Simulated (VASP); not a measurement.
Level of theory: PBE GGA with D3 dispersion (Becke-Johnson damping), VASP's PBE PAW potentials (set 64) (plane waves; VASP).

The input files of a VASP run:

POSCAR:
```
WS2 bilayer
1
    3.1542731743    -0.0000000000     0.0000000000
   -1.5771365871     2.7316806773     0.0000000000
    0.0000000000     0.0000000000    24.9026819010
W S
2 4
Direct
  0.6666670000   0.3333330000   0.3783280000
  0.3333330000   0.6666670000   0.6216720000
  0.3333330000   0.6666670000   0.4406240000
  0.3333330000   0.6666670000   0.3160320000
  0.6666670000   0.3333330000   0.6839680000
  0.6666670000   0.3333330000   0.5593760000
```

### KPOINTS
```
Regular mesh
0
G
12 12 1
0 0 0
```

**INCAR**
```
SYSTEM  =  WS2 bilayer
PREC  =  Normal; ENCUT  =  400; LREAL  =  .FALSE.
LASPH  =  .TRUE.
EDIFF  =  1E-5; NELM  =  100; NELMIN  =  4
ALGO  =  Normal; LMAXMIX  =  6
ISMEAR  =  0; SIGMA  =  0.05
GGA  =  PE; IVDW  =  12
IBRION  =  2; NSW  =  50; ISIF  =  4
EDIFFG  =  -0.03
LWAVE  =  .TRUE.; LCHARG  =  .FALSE.
```

POTCAR, in this order: W_sv S (PBE.64 set). Program: vasp_std.

Q: What does the run give for the energy per atom (σ→0), dispersion energy?

A: 
The energy per atom (σ→0) is -8.247 eV/atom. The dispersion energy comes out as -2.228 eV.

### OSZICAR
```
...
   7 F= -.49479666E+02 E0= -.49479666E+02  d E =0.372452E-03
       N       E                     dE             d eps       ncg     rms          rms(c)
DAV:   1    -0.472521514229E+02    0.77789E-03   -0.95792E-02  1245   0.308E+00    0.259E-01
DAV:   2    -0.472527247013E+02   -0.57328E-03   -0.13283E-02  1311   0.762E-01    0.124E-01
DAV:   3    -0.472526522591E+02    0.72442E-04   -0.38144E-04  1458   0.139E-01    0.629E-02
DAV:   4    -0.472526114989E+02    0.40760E-04   -0.11162E-04  1283   0.547E-02    0.264E-02
DAV:   5    -0.472526029034E+02    0.85955E-05   -0.22101E-05   987   0.301E-02
   8 F= -.49480299E+02 E0= -.49480299E+02  d E =-.260212E-03
```

The cell is a sheet with vacuum, built from WS2 (2H layered).
